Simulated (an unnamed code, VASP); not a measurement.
# SrNbS3: VASP beside the unnamed code, part 2 of 2

Wanted: the spread between two codes on one cell, functional and k mesh. The cell is generated by rule, not measured, and may not be a known phase. The cell is taken from a series of runs on this material, whose earlier steps may have relaxed, scaled, displaced or heated it; both programs get it as it stands.

VASP 6.6.1 and the unnamed code.

So far: The structure; VASP: relaxation of cell and atoms, PBE.

The structure was built from a prototype and need not be the compound's stable phase.

## 3. The unnamed code: relaxation of cell and atoms, PBE

Level of this step: the unnamed code beside VASP: Kohn-Sham DFT, plane waves, PBE (unnamed code).

The unnamed code runs on its default PAW (the set named soft_2) files.

The same cell, functional, mesh and smearing now go to the unnamed code, which takes its cutoff from its data sets.

The input, input.yaml:

```yaml
crystal:
  lattice:
    - [5.1282, 0.0, 0.0]
    - [0.0, 5.1282, 0.0]
    - [0.0, 0.0, 5.1282]
  atoms:
    - { symbol: Sr, position: [0.0, 0.0, 0.0] }
    - { symbol: Nb, position: [0.5, 0.5, 0.5] }
    - { symbol: S, position: [0.5, 0.5, 0.0] }
    - { symbol: S, position: [0.5, 0.0, 0.5] }
    - { symbol: S, position: [0.0, 0.5, 0.5] }
kpoints:
  mp_grid: { grid: [4, 4, 4] }
hamiltonian:
  xc: pbe
scf:
  occupations: { method: fermi_dirac, width: 0.02 }
relax:
  f_tol: 0.01
  max_steps: 80
  cell: {}
```

Started as:

```bash
$ dft run input.yaml --threads 4 --pin off --max-ram 9216MiB --backend cpu --events-out ev --progress --plain --runs-dir out
```

Numbers of over 12 decimals in the logs are rounded to 6 here.

The log of the run:

```text
Engine: dft, x86_64-unknown-linux-gnu
Pseudopotentials: kind: paw
Pseudopotential: Sr, paw, valence charge 10, recommended cutoff 420 eV (normal), Sr.paw
Pseudopotential: Nb, paw, valence charge 13, recommended cutoff 420 eV (normal), Nb.paw
Pseudopotential: S, paw, valence charge 6, recommended cutoff 420 eV (normal), S.paw
Functional definition: PBE
  parameter kappa = 0.804
  parameter beta = 0.066725
  exchange = pbe_x(kappa = kappa, mu = beta*pi^2/3)
  correlation = pbe_c(beta = beta)
Crystal: 5 atoms, lattice volume = 134.864 Å³
Basis set: ecut = 420 eV, 2601 PW (Γ), exchange–correlation on 72×72×72 points (8 copies of the dense FFT grid, shifted against one another)
Bands: 26, of which v1, the nominal top of the filled ones, is band 21 counted from 1 (20 counted from 0)
Symmetry: 48 space group operations
Space group: Pm-3m (ITA 221), of the structure as read, at distance tolerance 5.1e-5 Å
k-points: 10 of 64
Non-local potential: Sr, projectors of the file, l = 0: 3, l = 1: 2, l = 2: 2
Non-local potential: Nb, projectors of the file, l = 0: 3, l = 1: 2, l = 2: 2, l = 3: 1
Non-local potential: S, projectors of the file, l = 0: 2, l = 1: 2, l = 2: 2
PAW form: soft (Blöchl's): semilocal exchange-correlation on the pseudo side does not see the compensation charge
PAW one-centre angular grid: Sr, 110 points (default); XC on 64 Gauss nodes
PAW one-centre angular grid: Nb, 590 points (default); XC on 64 Gauss nodes
PAW one-centre angular grid: S, 110 points (default); XC on 64 Gauss nodes
Initial density: superposition of atomic densities (neutral atoms: chi_scale 0, normalization atom), corrected by the library's trained network
Initial wavefunctions: pseudopotential atomic-orbital guess
Functional: x = pbe(κ = 0.804, μ = 0.219515), c = pbe(β = 0.066725)
SCF iter   1: F=—  HF=-10808.436785 eV  |F-HF|=—  |Δ(HF+E_count)|=         —  Δρ=9.01e-4  dr2=9.53e-4  ethr=1.77e-3  ⟨swp⟩=8.8  Hψ=1495  notcnv=0
preconditioner: auto → Kerker (q_TF=auto, 2.237 Å⁻¹)  [metal: Δε(μ)=0.047 eV  Ē_g=6.997 eV  σ=0.020 eV  W_gap=0.45  n_scr=26 (ndim 8)  ℏωp=16.0 eV  f_vac=0.002  D(μ)=11.39/eV (n_scr^D=146)]
SCF iter   2: F=—  HF=-10808.438283 eV  |F-HF|=—  |Δ(HF+E_count)|=   1.50e-3  Δρ=5.66e-4  dr2=4.65e-4  ethr=2.32e-6  ⟨swp⟩=3.2  Hψ=616  notcnv=0  defer=5
SCF iter   3: F=—  HF=-10808.438763 eV  |F-HF|=—  |Δ(HF+E_count)|=   4.79e-4  Δρ=1.35e-4  dr2=4.99e-5  ethr=1.13e-6  ⟨swp⟩=2.2  Hψ=441  notcnv=0  defer=5
SCF iter   4: F=—  HF=-10808.439106 eV  |F-HF|=—  |Δ(HF+E_count)|=   3.43e-4  Δρ=6.07e-5  dr2=9.75e-6  ethr=1.22e-7  ⟨swp⟩=1.9  Hψ=268  notcnv=0  defer=5
SCF iter   5: F=—  HF=-10808.439115 eV  |F-HF|=—  |Δ(HF+E_count)|=   9.01e-6  Δρ=1.90e-5  dr2=9.23e-7  ethr=2.38e-8  ⟨swp⟩=2.3  Hψ=356  notcnv=0  defer=5
SCF iter   6: F=-10808.439117 eV  HF=-10808.439117 eV  |F-HF|=8.89e-8  |Δ(HF+E_count)|=   1.36e-6  Δρ=5.27e-6  dr2=6.31e-8  ethr=2.44e-10  ⟨swp⟩=3.5  Hψ=1196  notcnv=0
SCF 1 converged in 6 iterations: F = -10808.439117 eV  dr2 = 6.31e-8
  greatest PAW one-centre occupation: 0.998 electrons in one spin orbital (limit 2), on the Nb atom at site 1 (counted from 0), in its partial waves of l = 0
relax step   1: F+E_penalty+E_count = -10808.43911667 eV  Δ(F+E_penalty+E_count) = +0.000e0 eV  max|allowed force component| = 4.577e-29 eV/Å  Δτ_max = 0.0000 Å  P = -9.512 GPa  Ω = 134.864 Å³  (6 SCF iters, dr2 threshold 1.00e-7 eV, accepted)
[...]
relax step   2: F+E_penalty+E_count = -10809.12615231 eV  Δ(F+E_penalty+E_count) = -6.870e-1 eV  max|allowed force component| = 6.771e-30 eV/Å  Δτ_max = 0.0000 Å  P = -0.942 GPa  Ω = 116.086 Å³  energy of the carried Pulay correction = +7.222e-4 eV  (6 SCF iters, dr2 threshold 5.00e-7 eV, accepted)
[...]
relax step   3: F+E_penalty+E_count = -10809.12976561 eV  Δ(F+E_penalty+E_count) = -3.613e-3 eV  max|allowed force component| = 1.273e-29 eV/Å  Δτ_max = 0.0000 Å  P = +0.310 GPa  Ω = 114.338 Å³  energy of the carried Pulay correction = +7.950e-4 eV  (6 SCF iters, dr2 threshold 5.00e-7 eV, accepted)
[...]
relax step   4: F+E_penalty+E_count = -10809.13015174 eV  Δ(F+E_penalty+E_count) = -3.861e-4 eV  max|allowed force component| = 1.998e-29 eV/Å  Δτ_max = 0.0000 Å  P = -0.006 GPa  Ω = 114.766 Å³  energy of the carried Pulay correction = +7.771e-4 eV  (6 SCF iters, dr2 threshold 2.40e-7 eV, accepted)
[...]
relax step   5: F+E_penalty+E_count = -10809.12931198 eV  Δ(F+E_penalty+E_count) = +8.398e-4 eV  max|allowed force component| = 2.104e-29 eV/Å  Δτ_max = 0.0000 Å  P = -0.005 GPa  Ω = 114.766 Å³  stress off target by 5.36e-3 GPa  SCF on the basis re-selected at this cell (its energy is not comparable with the rows above)  (6 SCF iters)
basis re-selected at this cell: Δ(F+E_penalty+E_count) = +8.398e-4 eV, ΔP = +0.001 GPa vs the last step (what re-selecting the basis moved, of the pressure what is left beyond the Pulay correction that the steps carried, after the strain that the cell walked since its last selection, with what the two solves' SCF thresholds leave and, on support functions, any second-order correction that the steps lacked; it is no m [...]
SCF converged after 6 iterations
Free energy (F): -10809.129312 eV
Harris-Foulkes:  -10809.129312 eV  (|F-HF|=1.82e-12)
Internal energy: -10809.117001 eV  (E = F + TS)
E sigma→0 (E₀):  -10809.123157 eV
Entropy (-TS):   -0.012311 eV (-2.462 meV/atom)
Fermi energy:    9.239060 eV
--- Per-component energies (eV) ---
  E_band       = -262.123332
  E_kinetic    = 959.950819
  E_local      = -2187.073989  (includes V_loc(G=0)·N_el)
  E_nonlocal   = 404.016777
  E_hartree    = 680.800035
  E_xc         = -641.297558
  E_vxc        = -638.732729  (∫ρ·V_xc dr)
  E_paw        = -7568.216381  (= ΣΔE_a)
  E_vpaw       = -161.884284  (= ΣTr[D̂ρ^β])
  E_aug_tail   = 0.000008  (compensation charges beyond the density's cutoff)
  E_ewald      = -2457.296713
  E_smearing   = -0.012311  (= −TS)
  E_closure    = 0.000000  (closes the sum)
  Σ components = -10809.129312   (vs F -10809.129312, Δ=0.00e0)
--- Forces (eV/Å), atoms counted from 1 ---
  atom   1  Sr    -0.00000000    -0.00000000    -0.00000000
  atom   2  Nb    -0.00000000     0.00000000    -0.00000000
  atom   3  S      0.00000000     0.00000000     0.00000000
  atom   4  S      0.00000000    -0.00000000     0.00000000
  atom   5  S      0.00000000    -0.00000000     0.00000000
  max |Σ_I F_I| component: 2.10e-29 eV/Å
--- Stress (GPa, compression-positive) ---
       -0.005363       0.000000      -0.000000
        0.000000      -0.005363       0.000000
       -0.000000       0.000000      -0.005363
  P = ⅓ Tr σ = -0.0054 GPa (-0.054 kbar)
--- Relaxed structure (4 steps of the walk, 4 accepted, 1 SCFs on fresh bases) ---
  F+E_penalty+E_count = -10809.12931198 eV   max|allowed force component| = 2.104e-29 eV/Å   (the final SCF, on the basis selected at the relaxed cell)
  cell:  # Å, volume = 114.7657 Å³
    - [4.859640, 0, 0]
    - [0, 4.859640, 0.0]
    - [0, 0.0, 4.859640]
  atoms:
    - { symbol: Sr, position: [0, 0, 0] }
    - { symbol: Nb, position: [0.500000, 0.500000, 0.500000] }
    - { symbol: S, position: [0.500000, 0.500000, 0] }
    - { symbol: S, position: [0.500000, 0, 0.500000] }
    - { symbol: S, position: [0, 0.500000, 0.500000] }
```

The job ended after 2.8 s (4 threads of AMD EPYC 9R45 (Zen 5), shared host; peak memory 0.49 GiB).

## 4. Side by side

Known differences besides the potentials themselves: the cutoff is 420 eV in the unnamed code and 600 eV in VASP; the unnamed code adds a Pulay correction to the stress that steers its cell, VASP none. Total energies have different zeros and are not compared.

Both answers:

```
                                         quantity  unnamed   VASP  difference
                                      volume (Å³)  114.77  114.71     +0.05 %
edge a after relaxation, in the typed setting (Å)   4.860   4.859     +0.01 %
```

## 5. What came out

```json
{
  "difference in volume (relaxation of cell and atoms, PBE)": "0.047 %"
}
```

What this shows: The difference in volume is 0.047 % (relaxation of cell and atoms, PBE), within the 1.2 % picked in this series as the mark of a large difference, as far as the stopping tolerances let one tell. Such differences can come from data sets, numerical settings and the points named under the comparisons, not from the functional's error against experiment.

[Lines on the potential files, build, host, timing and source positions are cut from VASP's logs without a mark.]

[Logs are printed without paths, hosts, clocks, repeated set-up lines and the standing remarks that a program may print on its own settings, such as how far it seeks lower states.]

[Hosts, paths, dates, database ids (printed as entryN), source tags and the programs' standing remarks are cut or masked in the printed files.]

[VASP runs that did not converge can be left out without a line of their own.]
